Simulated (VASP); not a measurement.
```
CELL_PARAMETERS angstrom
      5.07577     0.00000     0.00000
      0.00000     5.35393     0.00000
      0.00000     0.00000    24.32729
ATOMIC_POSITIONS crystal
  Si 0.00000 0.91667 0.65883
  Si 0.50000 0.58333 0.65883
  Si 0.00000 0.41667 0.59530
  Si 0.50000 0.08333 0.59530
  Si 0.00000 0.91667 0.53177
  Si 0.50000 0.58333 0.53177
  Si 0.00000 0.41667 0.46823
  Si 0.50000 0.08333 0.46823
  Si 0.00000 0.91667 0.40470
  Si 0.50000 0.58333 0.40470
  Si 0.00000 0.41667 0.34117
  Si 0.50000 0.08333 0.34117
  C  0.37500 0.91667 0.65883
  C  0.87500 0.58333 0.65883
  C  0.37500 0.41667 0.59530
  C  0.87500 0.08333 0.59530
  C  0.37500 0.91667 0.53177
  C  0.87500 0.58333 0.53177
  C  0.37500 0.41667 0.46823
  C  0.87500 0.08333 0.46823
  C  0.37500 0.91667 0.40470
  C  0.87500 0.58333 0.40470
  C  0.37500 0.41667 0.34117
  C  0.87500 0.08333 0.34117
```

Level of theory: PBE GGA, VASP's PBE PAW potentials (set 64) (plane waves; VASP). Numerical set-up: PREC = Normal, LREAL = Auto, EDIFF = 1E-5, 450 eV cut-off, 4×4×1 Γ-centred mesh, Gaussian smearing of 0.050 eV, potentials Si C.

Problem. The ions are relaxed. Which structure does the run end with?

Solution. 
```
CELL_PARAMETERS angstrom
      5.07577     0.00000     0.00000
      0.00000     5.35393     0.00000
      0.00000     0.00000    24.32729
ATOMIC_POSITIONS crystal
  Si 0.01805 0.88406 0.64988
  Si 0.51805 0.61594 0.64988
  Si 0.99746 0.41597 0.59730
  Si 0.49746 0.08403 0.59730
  Si 0.00067 0.91550 0.53151
  Si 0.50067 0.58450 0.53151
  Si 0.00067 0.41550 0.46849
  Si 0.50067 0.08450 0.46849
  Si 0.99746 0.91597 0.40270
  Si 0.49746 0.58403 0.40270
  Si 0.01805 0.38406 0.35012
  Si 0.51805 0.11594 0.35012
  C  0.36100 0.91333 0.65739
  C  0.86100 0.58667 0.65739
  C  0.37135 0.41353 0.59606
  C  0.87135 0.08647 0.59606
  C  0.37647 0.91837 0.53182
  C  0.87647 0.58163 0.53182
  C  0.37647 0.41837 0.46818
  C  0.87647 0.08163 0.46818
  C  0.37135 0.91353 0.40394
  C  0.87135 0.58647 0.40394
  C  0.36100 0.41333 0.34261
  C  0.86100 0.08667 0.34261
```

Problem. How much energy does the relaxation gain?

Solution. The energy (σ→0) changes by -83.4 meV/atom, in 18 ionic steps.

The cell is a thin slab with vacuum, built from SiC (wurtzite, the rare 2H polytype): (110) face.
